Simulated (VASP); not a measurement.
# NaTlCl2 (CuAu-ordered zincblende type (invented)) (Pmm2) in VASP: notebook

The runs below take NaTlCl2 (CuAu-ordered zincblende type (invented)) through single point, relaxation of the atoms, with LDA.

All numbers are computed with VASP 6.6.1; they aren't measurements. Logs are shortened: lines on timing, memory, paths and dates and some standing lists are left out, and cuts for length are marked.

### Step 1. The cell of the first run

It takes space group Pmm2 (No. 25, orthorhombic). The conventional cell has a = 4.437 Å, b = 4.459 Å, c = 6.749 Å, α = 90.00°, β = 90.00°, γ = 90.00°. Na (site symmetry mm2) has 4 Cl at 2.63 Å within 3.5 Å. Tl (site symmetry mm2) has 4 Cl at 2.97 Å within 3.9 Å. Within 3.5 Å of Cl (site symmetry mm2) lie 2 Na at 2.63 Å and 2 Tl at 2.97 Å. Within 3.5 Å of Cl (site symmetry mm2) lie 2 Na at 2.63 Å and 2 Tl at 2.97 Å.

### Step 2. Single point, LDA (strain xx of +0.005, then relaxed in part)

The input, INCAR:

```
SYSTEM = NaTlCl2
ALGO = Normal
EDIFF = 1E-6
ENCUT = 520
GGA = CA
ISIF = 2
ISMEAR = 0
LASPH = .TRUE.
LCHARG = .FALSE.
LREAL = .FALSE.
LWAVE = .FALSE.
NBANDS = 25
NELM = 80
PREC = Accurate
SIGMA = 0.01
```

The input, KPOINTS:

```
k-points
0
G
  4 4 4
  0 0 0
```

The input, POSCAR:

```
NaTlCl2
1.0
    4.4589168577      0.0000000000      0.0000000000
    0.0000000000      4.4367331918      0.0000000000
    0.0000000000      0.0000000000      6.7488301537
Na Tl Cl
1 1 2
Direct
    0.0000000000      0.0000000000     -0.0004978184
    0.5000000000      0.5000000000      0.4995107937
    0.0000000000      0.5000000000      0.2095370348
    0.5000000000      0.0000000000      0.7914499899
```

Potentials or basis: VASP PAW LDA potentials, release 64 (Na_pv, Tl_d, Cl).

The run is started by

```sh
cat potpaw_LDA.64/Na_pv/POTCAR potpaw_LDA.64/Tl_d/POTCAR potpaw_LDA.64/Cl/POTCAR > POTCAR
mpirun -np 1 vasp_std > vasp.out
```

OUTCAR:

```text
SYSTEM = NaTlCl2
   EDIFF = 1E-6
   ENCUT = 520
   GGA = CA
   ISIF = 2
   ISMEAR = 0
   LASPH = .TRUE.
   LREAL = .FALSE.
   NELM = 80
   PREC = Accurate

 ion  position               nearest neighbor table
   1  0.000  0.000  1.000-   3 2.63   3 2.63   4 2.63   4 2.63
   2  0.500  0.500  0.500-   3 2.97   3 2.97   4 2.97   4 2.97
   3  0.000  0.500  0.210-   1 2.63   1 2.63   2 2.97   2 2.97
   4  0.500  0.000  0.791-   1 2.63   1 2.63   2 2.97   2 2.97

  LATTYP: Found a simple orthorhombic cell.
 ALAT       =     4.4367331918
 B/A-ratio  =     1.0050000000
 C/A-ratio  =     1.5211259866

  Lattice vectors:

 A1 = (   0.0000000000,  -4.4367331918,   0.0000000000)
 A2 = (   4.4589168577,   0.0000000000,   0.0000000000)
 A3 = (   0.0000000000,   0.0000000000,   6.7488301537)

Analysis of symmetry for initial positions (statically):
=====================================================================
 Subroutine PRICEL returns:
 Original cell was already a primitive cell.

 Routine SETGRP: Setting up the symmetry group for a
 simple orthorhombic supercell.

 Subroutine GETGRP returns: Found  4 space group operations
 (whereof  4 operations were pure point group operations)
 out of a pool of  8 trial point group operations.

The static configuration has the point symmetry C_2v.

Analysis of symmetry for dynamics (positions and initial velocities):
=====================================================================
 Subroutine PRICEL returns:
 Original cell was already a primitive cell.

 Routine SETGRP: Setting up the symmetry group for a
 simple orthorhombic supercell.

 Subroutine GETGRP returns: Found  4 space group operations
 (whereof  4 operations were pure point group operations)
 out of a pool of  8 trial point group operations.

The dynamic configuration has the point symmetry C_2v.

 Subroutine INISYM returns: Found  4 space group operations
 (whereof  4 operations are pure point group operations),
 and found     1 'primitive' translations

----------------------------------------------------------------------------------------

                                     Primitive cell

  volume of cell :     133.5123

  direct lattice vectors                    reciprocal lattice vectors
     4.458916858  0.000000000  0.000000000     0.224269712  0.000000000  0.000000000
     0.000000000  4.436733192  0.000000000     0.000000000  0.225391061  0.000000000
     0.000000000  0.000000000  6.748830154     0.000000000  0.000000000  0.148173828

  length of vectors
     4.458916858  4.436733192  6.748830154     0.224269712  0.225391061  0.148173828

  position of ions in fractional coordinates (direct lattice)
     0.000000000  0.000000000  0.999502182
     0.500000000  0.500000000  0.499510794
     0.000000000  0.500000000  0.209537035
     0.500000000  0.000000000  0.791449990

  ion indices of the primitive-cell ions
   primitive index   ion index
                 1           1
                 2           2
                 3           3
                 4           4

----------------------------------------------------------------------------------------

 KPOINTS: k-points

Automatic generation of k-mesh.
 Grid dimensions read from file:
 generate k-points for:    4    4    4

 Generating k-lattice:

  Cartesian coordinates                     Fractional coordinates (reciprocal lattice)
     0.056067428  0.000000000  0.000000000     0.250000000  0.000000000  0.000000000
     0.000000000  0.056347765  0.000000000     0.000000000  0.250000000  0.000000000
     0.000000000  0.000000000  0.037043457     0.000000000  0.000000000  0.250000000

  Length of vectors
     0.056067428  0.056347765  0.037043457

  Shift w.r.t. Gamma in fractional coordinates (k-lattice)
     0.000000000  0.000000000  0.000000000

 Subroutine IBZKPT returns following result:
 ===========================================

 Found     27 irreducible k-points:

 Following reciprocal coordinates:
            Coordinates               Weight
  0.000000  0.000000  0.000000      1.000000
  0.250000  0.000000  0.000000      2.000000
  0.500000  0.000000  0.000000      1.000000
  0.000000  0.250000  0.000000      2.000000
  0.250000  0.250000  0.000000      4.000000
  0.500000  0.250000  0.000000      2.000000
[... 16 lines left out ...]
  0.250000  0.250000  0.500000      4.000000
  0.500000  0.250000  0.500000      2.000000
 [... further k-points ...]
   k-points           NKPTS =     27   k-points in BZ     NKDIM =     27   number of bands    NBANDS=     25
   number of dos      NEDOS =    301   number of ions     NIONS =      4
   total plane-waves  NPLWV =  64800
   dimension x,y,z NGX =    36 NGY =   36 NGZ =   50
   dimension x,y,z NGXF=    72 NGYF=   72 NGZF=  100
   ions per type =               1   1   2
   NGX,Y,Z   is equivalent  to a cutoff of  13.42, 13.49, 12.32 a.u.
   NGXF,Y,Z  is equivalent  to a cutoff of  26.84, 26.98, 24.63 a.u.
 SYSTEM =  NaTlCl2
   PREC   = accura    normal or accurate (medium, high low for compatibility)
   ISTART =      0    job   : 0-new  1-cont  2-samecut
   ICHARG =      2    charge: 1-file 2-atom 10-const
   ISPIN  =      1    spin polarized calculation?
   LNONCOLLINEAR =      F non collinear calculations
   LSORBIT =      F    spin-orbit coupling
   LASPH  =      T    aspherical Exc in radial PAW
   ENCUT  =  520.0 eV  38.22 Ry    6.18 a.u.   8.29  8.25 12.55*2*pi/ulx,y,z
   NELM   =     80;   NELMIN=  2; NELMDL= -5     # of ELM steps
   EDIFF  = 0.1E-05   stopping-criterion for ELM
   LREAL  =      F    real-space projection
   EDIFFG = 0.1E-04   stopping-criterion for IOM
   NSW    =      0    number of steps for IOM
   IBRION =     -1    ionic relax: 0-MD 1-quasi-New 2-CG
   NFREE  =      0    steps in history (QN), initial steepest desc. (CG)
   ISIF   =      2    stress and relaxation
   ISYM   =      2    0-nonsym 1-usesym 2-fastsym
   POTIM  = 0.5000    time-step for ionic-motion
   TEBEG  =    0.0;   TEEND  =   0.0 temperature during run
   PSTRESS=    0.0 pullay stress
   NELECT =      34.0000    total number of electrons
   NUPDOWN=      -1.0000    fix difference up-down
   EMIN   =  10.00;   EMAX   =-10.00  energy-range for DOS
   EFERMI =   0.00;   METHOD = LEGACY
   ISMEAR =     0;   SIGMA  =   0.01  broadening in eV -4-tet -1-fermi 0-gaus
   EFERMI_NEDOS =   21; number of points for ismear=-14 and -15
   IALGO  =     38    algorithm
   IMIX   =      4    mixing-type and parameters
     AMIX     =   0.40;   BMIX     =  1.00
     AMIX_MAG =   1.60;   BMIX_MAG =  1.00
  volume/ion in A,a.u.               =      33.38       225.25
  Fermi-wavevector in a.u.,A,eV,Ry     =   1.037674  1.960919 14.650296  1.076766
  Thomas-Fermi vector in A             =   2.172122
   LORBIT       =      0    0 simple, 1 ext, 2 COOP (PROOUT), +10 PAW based schemes
   GGA     = CA    functional components
   LHFCALC =     F    Hartree Fock is set to
   AEXX    =    0.0000 exact exchange contribution
   IVDW    =     0    specifies the selected vdW correction
   LEPSILON=     F    determine dielectric tensor
   LRPA    =     F    only Hartree local field effects (RPA)
 non-spin polarized calculation
 Gauss-broadening in eV      SIGMA  =   0.01
  energy-cutoff  :      520.00
  volume of cell :      133.51
 maximum number of plane-waves:      3626
 NGX is ok and might be reduce to    36
   NGX = 17   NGY = 17   NGZ = 25

 number of electron      33.9999985 magnetization

 Free energy of the ion-electron system (eV)
  ---------------------------------------------------
  ext. energy  EPLUGINS =         0.00000000
  ---------------------------------------------------
  free energy    TOTEN  =       -13.72816059 eV

  energy without entropy =      -13.72816059  energy(sigma->0) =      -13.72816059

 E-fermi :  -0.1122     XC(G=0):  -7.7495

 val. band max:       -0.1820253236   @ k =   0.5000   0.5000   0.5000
 cond. band min:       2.8193663884   @ k =   0.0000   0.0000   0.5000
 fundamental gap:      3.0013917119
 Fermi energy:        -0.1121943206

 k-point     1 :       0.0000    0.0000    0.0000
  band No.  band energies     occupation
      1     -22.2367      2.00000
      2     -22.2173      2.00000
      3     -22.2168      2.00000
      4     -13.8611      2.00000
      5     -13.6845      2.00000
      6      -9.8537      2.00000
[... 17 lines left out ...]
     24      10.2413      0.00000
     25      10.2715      0.00000

 k-point     2 :       0.2500    0.0000    0.0000
  band No.  band energies     occupation
      1     -22.2359      2.00000
      2     -22.2212      2.00000
      3     -22.2171      2.00000
      4     -13.8128      2.00000
      5     -13.6881      2.00000
      6      -9.8555      2.00000
[... 17 lines left out ...]
     24       8.7332      0.00000
     25       9.5890      0.00000

 k-point     3 :       0.5000    0.0000    0.0000
  band No.  band energies     occupation
      1     -22.2347      2.00000
      2     -22.2259      2.00000
      3     -22.2170      2.00000
      4     -13.7314      2.00000
      5     -13.7245      2.00000
      6      -9.8499      2.00000
[... 17 lines left out ...]
     24       8.9756      0.00000
     25       9.5002      0.00000

 k-point     4 :       0.0000    0.2500    0.0000
  band No.  band energies     occupation
      1     -22.2359      2.00000
      2     -22.2218      2.00000
      3     -22.2167      2.00000
      4     -13.8121      2.00000
      5     -13.6873      2.00000
      6      -9.8533      2.00000
[... 17 lines left out ...]
     24       8.7482      0.00000
     25       9.5429      0.00000
[... 477 lines left out ...]
 k-point    22 :       0.0000    0.2500    0.5000
  band No.  band energies     occupation
      1     -22.2359      2.00000
      2     -22.2218      2.00000
      3     -22.2167      2.00000
      4     -13.7770      2.00000
      5     -13.7221      2.00000
      6      -9.8543      2.00000
[... 17 lines left out ...]
     24       9.1018      0.00000
     25       9.2012      0.00000

 k-point    23 :       0.2500    0.2500    0.5000
  band No.  band energies     occupation
      1     -22.2351      2.00000
      2     -22.2217      2.00000
      3     -22.2209      2.00000
      4     -13.7472      2.00000
      5     -13.7079      2.00000
      6      -9.8421      2.00000
[... 17 lines left out ...]
     24       8.2082      0.00000
     25       9.0814      0.00000

 k-point    24 :       0.5000    0.2500    0.5000
  band No.  band energies     occupation
      1     -22.2339      2.00000
      2     -22.2257      2.00000
      3     -22.2214      2.00000
      4     -13.7075      2.00000
      5     -13.7036      2.00000
      6      -9.8355      2.00000
[... 17 lines left out ...]
     24       8.0833      0.00000
     25       8.4268      0.00000

 [... further k-points ...]

------------------------ aborting loop because EDIFF is reached ----------------------------------------

  FORCE on cell =-STRESS in cart. coord.  units (eV):
  Direction    XX          YY          ZZ          XY          YZ          ZX
  --------------------------------------------------------------------------------------
  -------------------------------------------------------------------------------------
  Total       -0.0879274     -0.0691100     -0.0766006      0.0000000      0.0000000      0.0000000
  in kB       -1.0551489     -0.8293354     -0.9192243      0.0000000      0.0000000      0.0000000
  external PRESSURE =      -0.9345696 kB  Pullay stress =       0.0000000 kB

 VOLUME and BASIS-vectors are now :
 -----------------------------------------------------------------------------
  energy-cutoff  :      520.00
  volume of cell :      133.51
      direct lattice vectors                 reciprocal lattice vectors
     4.458916858  0.000000000  0.000000000     0.224269712  0.000000000  0.000000000
     0.000000000  4.436733192  0.000000000     0.000000000  0.225391061  0.000000000
     0.000000000  0.000000000  6.748830154     0.000000000  0.000000000  0.148173828

 POSITION                                       TOTAL-FORCE (eV/Angst)
 -----------------------------------------------------------------------------------
      0.00000      0.00000      6.74547         0.000000      0.000000     -0.000374
      2.22946      2.21837      3.37111         0.000000      0.000000      0.000506
      0.00000      2.21837      1.41413         0.000000      0.000000     -0.004685
      2.22946      0.00000      5.34136         0.000000      0.000000      0.004553
 -----------------------------------------------------------------------------------
    total drift:                                0.000000     -0.000000      0.000127

  FREE ENERGIE OF THE ION-ELECTRON SYSTEM (eV)
  ---------------------------------------------------
  free  energy   TOTEN  =       -13.7281605860 eV

  energy  without entropy=      -13.7281605860  energy(sigma->0) =      -13.72816059
```

Wall time 39 s (1 thread of Intel Xeon Platinum 8488C (Sapphire Rapids), shared host); peak memory 0.25 GiB.

Results:

```yaml
Free_energy: -13.7282 eV
Pressure: -0.1 GPa
Largest_force: 0.005 eV/Å
Band_gap_on_the_k_mesh: 3.00 eV (least direct gap 3.39 eV)
```

Forces on the atoms (eV/Å):
```
Na   0.000  0.000  0.000
Tl   0.000  0.000  0.001
Cl   0.000  0.000 -0.005
Cl   0.000  0.000  0.005
```

Levels at points of the mesh, in eV from the valence-band top:
```tsv
k point	band 14	band 15	band 16	band 17	band 18	band 19	band 20	band 21
(0.00, 0.00, 0.00)	-1.84	-1.58	-1.57	-1.14	3.70	4.93	5.56	5.60
(0.50, 0.00, 0.00)	-2.28	-1.76	-1.71	-0.22	3.31	4.83	5.92	6.69
(0.00, 0.50, 0.00)	-2.28	-1.78	-1.72	-0.23	3.30	4.82	5.89	6.67
(0.50, 0.50, 0.00)	-2.15	-2.15	-2.01	-0.41	3.20	3.23	6.46	6.53
(0.00, 0.00, 0.50)	-1.85	-1.77	-1.76	-0.39	3.00	5.62	5.66	5.75
(0.50, 0.00, 0.50)	-1.85	-1.76	-1.70	-0.74	3.31	5.00	5.69	6.36
(0.00, 0.50, 0.50)	-1.85	-1.78	-1.71	-0.75	3.30	5.01	5.66	6.36
(0.50, 0.50, 0.50)	-2.22	-2.22	-2.09	0.00	3.79	3.83	6.42	6.67
```

Caveat: the cell differs from its parent crystal (strain xx of +0.005, then relaxed in part); spin-orbit coupling is left out, which moves the levels of the heavy elements. A k mesh can miss the band edges.

### Step 3. Relaxation of the atoms, LDA (strain xx of -0.005)

The input, INCAR:

```
PREC = Accurate
ENCUT = 520
EDIFF = 1E-7
ISMEAR = 0
SIGMA = 0.01
LREAL = False
LASPH = True
NELM = 100
ALGO = Normal
ISIF = 2
LWAVE = False
LCHARG = False
GGA = CA
IBRION = 2
NSW = 50
EDIFFG = -0.002
```

The input, KPOINTS:

```
regular mesh
0
Gamma
  4 4 4
```

The input, POSCAR:

```
NaTlCl2
1.0
    4.4145495258      0.0000000000      0.0000000000
    0.0000000000      4.4367331918      0.0000000000
    0.0000000000      0.0000000000      6.7488301537
Na Tl Cl
1 1 2
Direct
    0.0000000000      0.0000000000      0.0000000000
    0.5000000000      0.5000000000      0.5000000000
    0.0000000000      0.5000000000      0.2089353887
    0.5000000000      0.0000000000      0.7910646113
```

Potentials or basis: VASP PAW LDA potentials, release 64 (Na_pv, Tl_d, Cl).

The run is started by

```sh
cat potpaw_LDA.64/Na_pv/POTCAR potpaw_LDA.64/Tl_d/POTCAR potpaw_LDA.64/Cl/POTCAR > POTCAR
mpirun -np 1 vasp_std > vasp.out
```

Wall time 82 s (1 thread of Intel Xeon Platinum 8488C (Sapphire Rapids), shared host); peak memory 0.24 GiB.

Results (log left out):

```
Free energy               : -13.7278 eV
Energy gained by relaxing : 0.0 meV/atom
Ionic steps               : 5
Pressure after relaxing   : 0.1 GPa
Band gap on the k mesh    : 3.00 eV (least direct gap 3.39 eV)
```

Step by step:
```tsv
step	energy change (eV)	largest force (eV/Å)	pressure (GPa)
1	0.0000	0.0209	0.10
2	0.0000	0.0167	0.09
3	-0.0001	0.0048	0.09
4	-0.0001	0.0024	0.09
5	-0.0001	0.0015	0.09
```

Final structure:
```yaml
crystal:
  lattice:
    - [4.41455, 0.00000, 0.00000]
    - [0.00000, 4.43673, 0.00000]
    - [0.00000, 0.00000, 6.74883]
  atoms:
    - { symbol: Na, position: [0.00000, 0.00000, 0.00046] }
    - { symbol: Tl, position: [0.50000, 0.50000, 0.50053] }
    - { symbol: Cl, position: [0.00000, 0.50000, 0.20817] }
    - { symbol: Cl, position: [0.50000, 0.00000, 0.79084] }
```

Levels at points of the mesh, in eV from the valence-band top:
```
           k point  band 15  band 16  band 17  band 18  band 19  band 20
(0.00, 0.00, 0.00)    -1.60    -1.58    -1.15     3.70     4.96     5.58
(0.50, 0.00, 0.00)    -1.79    -1.73    -0.23     3.28     4.83     5.92
(0.00, 0.50, 0.00)    -1.78    -1.72    -0.21     3.29     4.84     5.95
(0.50, 0.50, 0.00)    -2.18    -2.04    -0.42     3.18     3.21     6.49
(0.00, 0.00, 0.50)    -1.79    -1.77    -0.39     3.00     5.64     5.68
(0.50, 0.00, 0.50)    -1.79    -1.72    -0.75     3.27     5.03     5.69
(0.00, 0.50, 0.50)    -1.78    -1.71    -0.74     3.29     5.03     5.72
(0.50, 0.50, 0.50)    -2.24    -2.12     0.00     3.78     3.81     6.43
```

Caveat: the cell differs from its parent crystal (strain xx of -0.005); spin-orbit coupling is left out, which moves the levels of the heavy elements. A k mesh can miss the band edges.
